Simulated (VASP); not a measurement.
Calculation: PBE GGA, VASP's PBE PAW potentials (set 64) (plane waves; VASP).

A VASP calculation is set up with these files.

File KPOINTS:
```
Automatic
0
Gamma
  6 6 6
```

**POSCAR**
```
CdTe
1
   -0.0000000000     3.3105368197     3.3105368197
    3.3105368197    -0.0000000000     3.3105368197
    3.3105368197     3.3105368197     0.0000000000
Cd Te
1 1
Direct
  0.0000000000   0.0000000000   0.0000000000
  0.2500000000   0.2500000000   0.2500000000
```

INCAR:
```
SYSTEM = CdTe
PREC = Accurate
ENCUT = 480
EDIFF = 1E-6
NELM = 100
ALGO = Normal
LREAL = .FALSE.
LASPH = .TRUE.
ISMEAR = 0
SIGMA = 0.05
GGA = PE
LMAXMIX = 4
LWAVE = .FALSE.
LCHARG = .FALSE.
IBRION = 2
ISIF = 3
NSW = 60
EDIFFG = -0.01
```

POTCAR, in this order: Cd Te (PBE.64 set). Program: vasp_std.

Output of the run:

OSZICAR:
```
       N       E                     dE             d eps       ncg     rms          rms(c)
DAV:   1     0.991551299895E+02    0.99155E+02   -0.79933E+03   416   0.112E+03
DAV:   2    -0.963601896946E+00   -0.10012E+03   -0.96580E+02   471   0.266E+02
DAV:   3    -0.500511124147E+01   -0.40415E+01   -0.40340E+01   501   0.567E+01
DAV:   4    -0.504350109411E+01   -0.38390E-01   -0.38385E-01   574   0.490E+00
DAV:   5    -0.504361151992E+01   -0.11043E-03   -0.11043E-03   506   0.250E-01    0.510E+00
DAV:   6    -0.482065416699E+01    0.22296E+00   -0.47010E-01   466   0.858E+00    0.421E+00
DAV:   7    -0.480562991283E+01    0.15024E-01   -0.11627E-01   466   0.246E+00    0.167E+00
DAV:   8    -0.480649608883E+01   -0.86618E-03   -0.99178E-03   431   0.136E+00    0.477E-01
DAV:   9    -0.480685236454E+01   -0.35628E-03   -0.10054E-03   481   0.358E-01    0.102E-01
DAV:  10    -0.480692170931E+01   -0.69345E-04   -0.12591E-04   436   0.117E-01    0.515E-02
DAV:  11    -0.480696775141E+01   -0.46042E-04   -0.88060E-05   434   0.636E-02    0.347E-02
DAV:  12    -0.480696659282E+01    0.11586E-05   -0.34325E-06   491   0.160E-02    0.196E-02
DAV:  13    -0.480696645669E+01    0.13613E-06   -0.64192E-07   313   0.447E-03
   1 F= -.48069665E+01 E0= -.48069665E+01  d E =-.480697E+01
       N       E                     dE             d eps       ncg     rms          rms(c)
DAV:   1    -0.480749324658E+01   -0.52665E-03   -0.10740E-02   461   0.134E+00    0.169E-01
DAV:   2    -0.480704208072E+01    0.45117E-03   -0.12299E-03   451   0.543E-01    0.556E-02
DAV:   3    -0.480699239513E+01    0.49686E-04   -0.12012E-04   436   0.118E-01    0.471E-02
DAV:   4    -0.480698216784E+01    0.10227E-04   -0.12496E-05   451   0.280E-02    0.881E-03
DAV:   5    -0.480698116055E+01    0.10073E-05   -0.13703E-06   218   0.157E-02    0.541E-03
DAV:   6    -0.480698081405E+01    0.34650E-06   -0.51920E-07   213   0.742E-03
   2 F= -.48069808E+01 E0= -.48069808E+01  d E =-.143574E-04
```

### OUTCAR
```
------------------------ aborting loop because EDIFF is reached ----------------------------------------
  FORCE on cell =-STRESS in cart. coord.  units (eV):
  Direction    XX          YY          ZZ          XY          YZ          ZX
  --------------------------------------------------------------------------------------
  Total       -0.0014649     -0.0014649     -0.0014649     -0.0000000     -0.0000000      0.0000000
  in kB       -0.0322867     -0.0322867     -0.0322867     -0.0000000     -0.0000000      0.0000000
  external PRESSURE =      -0.0322867 kB  Pullay stress =       0.0000000 kB
  volume of cell :       72.69
      direct lattice vectors                 reciprocal lattice vectors
     0.000000000  3.312471841  3.312471841    -0.150944679  0.150944679  0.150944679
     3.312471841  0.000000000  3.312471841     0.150944679 -0.150944679  0.150944679
     3.312471841  3.312471841  0.000000000     0.150944679  0.150944679 -0.150944679
  FREE ENERGIE OF THE ION-ELECTRON SYSTEM (eV)
  ---------------------------------------------------
  free  energy   TOTEN  =        -4.8069808140 eV

  energy  without entropy=       -4.8069808140  energy(sigma->0) =       -4.80698081

 reached required accuracy - stopping structural energy minimisation
```
(Selected blocks of OUTCAR.)

### CONTCAR
```
CdTe
   1.00000000000000
     0.0000000000000000    3.3124718407181142    3.3124718407181142
     3.3124718407181142    0.0000000000000000    3.3124718407181142
     3.3124718407181142    3.3124718407181142    0.0000000000000000
  Cd              Te
     1     1
Direct
     0.0000000000000000    1.0000000000000000    1.0000000000000000
     0.2500000000000000    0.2500000000000000    0.2500000000000000
```

The compound is CdTe in the zinc blende structure. This run relaxes it. Symmetry was kept, so distortions that lower it aren't found. The start is the result of an earlier pass.
